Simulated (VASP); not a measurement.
# GdP in VASP: further runs

GdP is run at these levels: PBEsol; tasks: single point.

All numbers are computed with VASP 6.6.1; they aren't measurements. Logs are shortened: lines on timing, memory, paths and dates and some standing lists are left out, and cuts for length are marked.

## Step 1: The cell of the first run

Symmetry: I4mm, No. 107, tetragonal system. The conventional cell has a = 3.998 Å, b = 3.998 Å, c = 5.654 Å, α = 90.00°, β = 90.00°, γ = 90.00°. Gd (site symmetry 4mm) has 6 P at 2.78 to 2.88 Å within 3.7 Å. P (site symmetry 4mm) has 6 Gd at 2.78 to 2.88 Å within 3.7 Å.

## Step 2: Single point, PBEsol, collinear spin, ferromagnetic start (atom 1 (Gd) moved 0.05 Å along x)

INCAR

```
ALGO     = Normal         # electronic algorithm
EDIFF    = 1E-6           # SCF threshold, eV
ENCUT    = 520            # plane-wave cutoff, eV
GGA      = PS             # functional
ISIF     = 2              # what is computed and relaxed
ISMEAR   = 0              # smearing method
ISPIN    = 2              # spin polarisation
LASPH    = T              # aspherical terms in the spheres
LCHARG   = F              # write CHGCAR
LMAXMIX  = 6              # l up to which the mixer works
LORBIT   = 11             # projections on sites
LREAL    = F              # projectors in reciprocal space
LWAVE    = F              # write WAVECAR
MAGMOM   = 7.62 0         # initial moments
NBANDS   = 22             # bands
NELM     = 150            # most SCF steps
PREC     = Accurate       # precision mode
SIGMA    = 0.05           # smearing width, eV
```

KPOINTS

```
k-points
0
Gamma
  10 10 10
```

POSCAR

```
GdP
1.0
    0.0000000000      2.8267746727      2.8267746727
    2.8267746727      0.0000000000      2.8267746727
    2.8267746727      2.8267746727      0.0000000000
Gd P
1 1
Direct
    0.4911559983      0.5088440017      0.5088440017
    0.0000000000      0.0000000000      0.0000000000
```

Potentials or basis: VASP PAW PBE potentials, release 64 (Gd, P).

On the command line:

```console
$ cat potpaw_PBE.64/Gd/POTCAR potpaw_PBE.64/P/POTCAR > POTCAR
$ mpirun -np 1 vasp_std > vasp.out
```

OUTCAR:

```text
EDIFF = 1E-6
   ENCUT = 520
   GGA = PS
   ISIF = 2
   ISMEAR = 0
   ISPIN = 2
   LASPH = T
   LORBIT = 11
   LREAL = F
   NELM = 150
   PREC = Accurate

 ion  position               nearest neighbor table
   1  0.491  0.509  0.509-   2 2.78   2 2.83   2 2.83   2 2.83   2 2.83   2 2.88
   2  0.000  0.000  0.000-   1 2.78   1 2.83   1 2.83   1 2.83   1 2.83   1 2.88

  LATTYP: Found a face centered cubic cell.
 ALAT       =     5.6535493454

  Lattice vectors:

 A1 = (   0.0000000000,   2.8267746727,   2.8267746727)
 A2 = (   2.8267746727,   0.0000000000,   2.8267746727)
 A3 = (   2.8267746727,   2.8267746727,   0.0000000000)

Analysis of symmetry for initial positions (statically):
=====================================================================
 Subroutine PRICEL returns:
 Original cell was already a primitive cell.

 Routine SETGRP: Setting up the symmetry group for a
 face centered cubic supercell.

 Subroutine GETGRP returns: Found  8 space group operations
 (whereof  8 operations were pure point group operations)
 out of a pool of 48 trial point group operations.

The static configuration has the point symmetry C_4v.

Analysis of symmetry for dynamics (positions and initial velocities):
=====================================================================
 Subroutine PRICEL returns:
 Original cell was already a primitive cell.

 Routine SETGRP: Setting up the symmetry group for a
 face centered cubic supercell.

 Subroutine GETGRP returns: Found  8 space group operations
 (whereof  8 operations were pure point group operations)
 out of a pool of 48 trial point group operations.

The dynamic configuration has the point symmetry C_4v.

Analysis of structural, dynamic, and magnetic symmetry:
=====================================================================
 Subroutine PRICEL returns:
 Original cell was already a primitive cell.

 Routine SETGRP: Setting up the symmetry group for a
 face centered cubic supercell.

 Subroutine GETGRP returns: Found  8 space group operations
 (whereof  8 operations were pure point group operations)
 out of a pool of 48 trial point group operations.

The overall configuration has the point symmetry C_4v.

 Subroutine INISYM returns: Found  8 space group operations
 (whereof  8 operations are pure point group operations),
 and found     1 'primitive' translations

----------------------------------------------------------------------------------------

[... 116 lines left out ...]
   LORBIT       =     11    0 simple, 1 ext, 2 COOP (PROOUT), +10 PAW based schemes
   GGA     = PS    functional components
   LHFCALC =     F    Hartree Fock is set to
   AEXX    =    0.0000 exact exchange contribution
   IVDW    =     0    specifies the selected vdW correction
   LEPSILON=     F    determine dielectric tensor
   LRPA    =     F    only Hartree local field effects (RPA)
 spin polarized calculation
 Gauss-broadening in eV      SIGMA  =   0.05
  energy-cutoff  :      520.00
  volume of cell :       45.18
 maximum number of plane-waves:      1243
 NGX is ok and might be reduce to    30
   NGX = 15   NGY = 15   NGZ = 15

 number of electron      22.9999995 magnetization       6.9821862

 Free energy of the ion-electron system (eV)
  ---------------------------------------------------
  ext. energy  EPLUGINS =         0.00000000
  ---------------------------------------------------
  free energy    TOTEN  =       -21.06730731 eV

  energy without entropy =      -21.06710510  energy(sigma->0) =      -21.06720620

 E-fermi :   4.2745     XC(G=0): -10.7049

 val. band max:        4.2642087106   @ k =   0.1000   0.0000   0.0000
 cond. band min:       4.2974040695   @ k =   0.1000   0.0000   0.0000
 fundamental gap:      0.0331953589
 Fermi energy:         4.2744599976

 spin component 1

 k-point     1 :       0.0000    0.0000    0.0000
  band No.  band energies     occupation
      1     -40.1212      1.00000
      2     -17.4116      1.00000
      3     -17.4100      1.00000
      4     -17.4100      1.00000
      5      -6.1406      1.00000
      6       0.1592      1.00000
[... 589 lines left out ...]
     21      10.1951      0.00000
     22      13.6663      0.00000

 [... further k-points ...]

 spin component 2

 k-point     1 :       0.0000    0.0000    0.0000
  band No.  band energies     occupation
      1     -37.0202      1.00000
      2     -15.1971      1.00000
      3     -15.1952      1.00000
      4     -15.1952      1.00000
      5      -6.0798      1.00000
      6       3.9764      1.00000
[... 589 lines left out ...]
     21      10.4956      0.00000
     22      14.1819      0.00000

 [... further k-points ...]

------------------------ aborting loop because EDIFF is reached ----------------------------------------

  FORCE on cell =-STRESS in cart. coord.  units (eV):
  Direction    XX          YY          ZZ          XY          YZ          ZX
  --------------------------------------------------------------------------------------
  -------------------------------------------------------------------------------------
  Total        0.0925599      0.0146472      0.0146472     -0.0000000     -0.0000000      0.0000000
  in kB        3.2826911      0.5194707      0.5194707     -0.0000000     -0.0000000      0.0000000
  external PRESSURE =       1.4405442 kB  Pullay stress =       0.0000000 kB

 VOLUME and BASIS-vectors are now :
 -----------------------------------------------------------------------------
  energy-cutoff  :      520.00
  volume of cell :       45.18
      direct lattice vectors                 reciprocal lattice vectors
     0.000000000  2.826774673  2.826774673    -0.176880034  0.176880034  0.176880034
     2.826774673  0.000000000  2.826774673     0.176880034 -0.176880034  0.176880034
     2.826774673  2.826774673  0.000000000     0.176880034  0.176880034 -0.176880034

 POSITION                                       TOTAL-FORCE (eV/Angst)
 -----------------------------------------------------------------------------------
      2.87677      2.82677      2.82677        -0.257406      0.000000      0.000000
      0.00000      0.00000      0.00000         0.257406      0.000000      0.000000
 -----------------------------------------------------------------------------------
    total drift:                                0.000121      0.000000      0.000000

  FREE ENERGIE OF THE ION-ELECTRON SYSTEM (eV)
  ---------------------------------------------------
  free  energy   TOTEN  =       -21.0673073087 eV

  energy  without entropy=      -21.0671050971  energy(sigma->0) =      -21.06720620

 total charge

# of ion       s       p       d       f       tot
--------------------------------------------------
    1        2.027   5.612   0.551   6.991  15.182
    2        1.030   1.535   0.000   0.000   2.564
--------------------------------------------------
tot          3.057   7.147   0.551   6.991  17.746

 magnetization (x)

# of ion       s       p       d       f       tot
--------------------------------------------------
    1       -0.005  -0.074   0.076   6.802   6.799
    2       -0.009  -0.053   0.000   0.000  -0.061
--------------------------------------------------
tot         -0.013  -0.127   0.076   6.802   6.738
```

It took 7.7 min on 1 thread of Oxide Virtual Turin-like, shared host; peak memory 0.29 GiB.

What came out:

```yaml
Free_energy: -21.0673 eV
Pressure: 0.1 GPa
Largest_force: 0.257 eV/Å
Band_gap_on_the_k_mesh: zero (filled and empty bands overlap)
Net_moment: 6.98 μB per cell
Site_moments: Gd +6.80; P -0.06 μB
Valence_electrons_inside_the_program's_atomic_spheres: Gd 15.18; P 2.56
```

Forces on the atoms (eV/Å):
```
Gd  -0.257  0.000  0.000
P    0.257  0.000  0.000
```

Levels at points of the mesh, in eV from the Fermi level:
Spin up:
```
           k point  band 11  band 12  band 13  band 14  band 15  band 16  band 17  band 18  band 19  band 20
(0.00, 0.00, 0.00)    -3.95    -3.95     0.68     0.68     0.71     1.23     1.29     1.29     2.07     2.12
(0.50, 0.00, 0.00)    -3.97    -3.95    -3.92    -2.21    -2.21     4.15     4.20     4.26     4.55     7.70
(0.50, 0.50, 0.00)    -3.98    -3.98    -2.33    -0.89    -0.31    -0.25     3.32     4.54     5.17     5.17
(0.00, 0.50, 0.50)    -3.98    -3.98    -2.33    -0.83    -0.31    -0.31     3.32     4.53     5.17     5.17
```
Spin down:
```tsv
k point	band 4	band 5	band 6	band 7	band 8	band 9	band 10	band 11	band 12	band 13
(0.00, 0.00, 0.00)	-19.47	-10.35	-0.30	-0.30	-0.30	1.09	1.35	1.35	1.35	1.79
(0.50, 0.00, 0.00)	-19.51	-8.44	-4.20	-2.03	-2.02	1.04	1.15	1.15	1.27	1.27
(0.50, 0.50, 0.00)	-19.62	-9.42	-2.02	-0.78	-0.70	-0.30	1.21	1.23	1.26	1.27
(0.00, 0.50, 0.50)	-19.62	-9.42	-2.02	-0.70	-0.70	-0.38	1.21	1.23	1.27	1.27
```

Caveat: the cell differs from its parent crystal (atom 1 (Gd) moved 0.05 Å along x); the PAW data sets were made with another functional, which shifts forces and pressure a little; spin-orbit coupling is left out, which moves the levels of the heavy elements; a cell with one magnetic atom can't hold antiferromagnetic order, which such compounds often take; semilocal functionals describe open f shells poorly, which spoils levels, moments and volumes. The state reached can hang on the start; a lower one may exist.

## Step 3: Single point, PBEsol, collinear spin, ferromagnetic start

This run uses another cell than the first one, of 23.27 Å³/atom.

INCAR

```
SYSTEM = GdP
PREC = Accurate
ENCUT = 520
EDIFF = 1E-6
ISMEAR = 0
SIGMA = 0.05
LREAL = .FALSE.
LASPH = .TRUE.
NELM = 150
ALGO = Normal
ISIF = 2
LWAVE = .FALSE.
LCHARG = .TRUE.
ISPIN = 2
MAGMOM = 7.62 0
LORBIT = 11
LMAXMIX = 6
GGA = PS
LELF = .TRUE.
LVHAR = .TRUE.
NBANDS = 22
```

KPOINTS

```
Automatic mesh
0
G
  10 10 10
  0 0 0
```

POSCAR

```
GdP
1.0
    0.0000000000      2.8267746727      2.8267746727
    2.9115779129      0.0000000000      2.8267746727
    2.9115779129      2.8267746727      0.0000000000
Gd P
1 1
Direct
    0.5000000000      0.5000000000      0.5000000000
    0.0000000000      0.0000000000      0.0000000000
```

Potentials or basis: VASP PAW PBE potentials, release 64 (Gd, P).

On the command line:

```console
$ cat potpaw_PBE.64/Gd/POTCAR potpaw_PBE.64/P/POTCAR > POTCAR
$ mpirun -np 1 vasp_std > vasp.out
```

OUTCAR:

```text
SYSTEM = GdP
   PREC = Accurate
   ENCUT = 520
   EDIFF = 1E-6
   ISMEAR = 0
   LREAL = .FALSE.
   LASPH = .TRUE.
   NELM = 150
   ISIF = 2
   ISPIN = 2
   LORBIT = 11
   GGA = PS

 ion  position               nearest neighbor table
   1  0.500  0.500  0.500-   2 2.83   2 2.83   2 2.83   2 2.83   2 2.91   2 2.91
   2  0.000  0.000  0.000-   1 2.83   1 2.83   1 2.83   1 2.83   1 2.91   1 2.91

  LATTYP: Found a body centered tetragonal cell.
 ALAT       =     3.9976630799
[... 1420 lines left out ...]
  external PRESSURE =     -21.0286944 kB  Pullay stress =       0.0000000 kB

 VOLUME and BASIS-vectors are now :
 -----------------------------------------------------------------------------
  energy-cutoff  :      520.00
  volume of cell :       46.53
      direct lattice vectors                 reciprocal lattice vectors
     0.000000000  2.826774673  2.826774673    -0.171728188  0.176880034  0.176880034
     2.911577913  0.000000000  2.826774673     0.171728188 -0.176880034  0.176880034
     2.911577913  2.826774673  0.000000000     0.171728188  0.176880034 -0.176880034

 POSITION                                       TOTAL-FORCE (eV/Angst)
 -----------------------------------------------------------------------------------
      2.91158      2.82677      2.82677         0.000000     -0.000000      0.000000
      0.00000      0.00000      0.00000         0.000000      0.000000     -0.000000
 -----------------------------------------------------------------------------------
    total drift:                                0.000000     -0.000000      0.000000

  FREE ENERGIE OF THE ION-ELECTRON SYSTEM (eV)
  ---------------------------------------------------
  free  energy   TOTEN  =       -21.0505753506 eV

  energy  without entropy=      -21.0504537596  energy(sigma->0) =      -21.05051456

 total charge

# of ion       s       p       d       f       tot
--------------------------------------------------
    1        2.026   5.609   0.532   6.995  15.161
    2        1.028   1.523   0.000   0.000   2.551
--------------------------------------------------
tot          3.054   7.132   0.532   6.995  17.713

 magnetization (x)

# of ion       s       p       d       f       tot
--------------------------------------------------
    1       -0.005  -0.075   0.075   6.804   6.799
    2       -0.008  -0.052   0.000   0.000  -0.060
--------------------------------------------------
tot         -0.013  -0.126   0.075   6.804   6.740
```

stdout:

```text
POSCAR found type information on POSCAR GdP
 POSCAR found :  2 types and       2 ions
 scaLAPACK will be used
 -----------------------------------------------------------------------------
|                                                                             |
|                                                                             |
|     You enforced a specific xc type in the INCAR file but a different       |
|     I HOPE YOU KNOW WHAT YOU ARE DOING!                                     |
|                                                                             |
 -----------------------------------------------------------------------------

 LDA part: xc-table for (Slater+PW92), standard interpolation
 POSCAR, INCAR and KPOINTS ok, starting setup
 FFT: planning ... GRIDC
 FFT: planning ... GRID_SOFT
 FFT: planning ... GRID
 WAVECAR not read
 entering main loop
```

Wall time 4.9 min (1 thread of Oxide Virtual Turin-like, shared host); peak memory 0.3 GiB.

What came out:

| Quantity | Value |
| --- | --- |
| Free energy | -21.0506 eV |
| Pressure | -2.1 GPa |
| Band gap on the k mesh | zero (filled and empty bands overlap) |
| Net moment | 6.98 μB per cell |
| Site moments | Gd +6.80; P -0.06 μB |
| Valence electrons inside the program's atomic spheres | Gd 15.16; P 2.55 |

Levels at points of the mesh, in eV from the Fermi level:
Spin up:
```
           k point  band 13  band 14  band 15  band 16  band 17  band 18
(0.00, 0.00, 0.00)     0.63     0.75     0.75     1.09     1.35     1.35
(0.50, 0.00, 0.00)    -4.00    -2.14    -2.12     4.06     4.15     4.18
(0.50, 0.50, 0.00)    -2.25    -0.72    -0.40    -0.36     3.28     4.40
(0.00, 0.50, 0.50)    -2.44    -0.73    -0.23    -0.23     3.21     4.44
```
Spin down:
```
           k point  band 5  band 6  band 7  band 8  band 9  band 10  band 11  band 12
(0.00, 0.00, 0.00)  -10.24   -0.32   -0.26   -0.26    1.04     1.27     1.28     1.28
(0.50, 0.00, 0.00)   -8.44   -4.09   -1.96   -1.94    1.00     1.09     1.09     1.20
(0.50, 0.50, 0.00)   -9.32   -1.95   -0.77   -0.69   -0.27     1.14     1.17     1.20
(0.00, 0.50, 0.50)   -9.35   -2.16   -0.64   -0.64   -0.27     1.16     1.18     1.19
```

Caveat: the PAW data sets were made with another functional, which shifts forces and pressure a little; spin-orbit coupling is left out, which moves the levels of the heavy elements; a cell with one magnetic atom can't hold antiferromagnetic order, which such compounds often take; semilocal functionals describe open f shells poorly, which spoils levels, moments and volumes.

The gap in the log of VASP goes by the Fermi energy; the results here count the filled bands.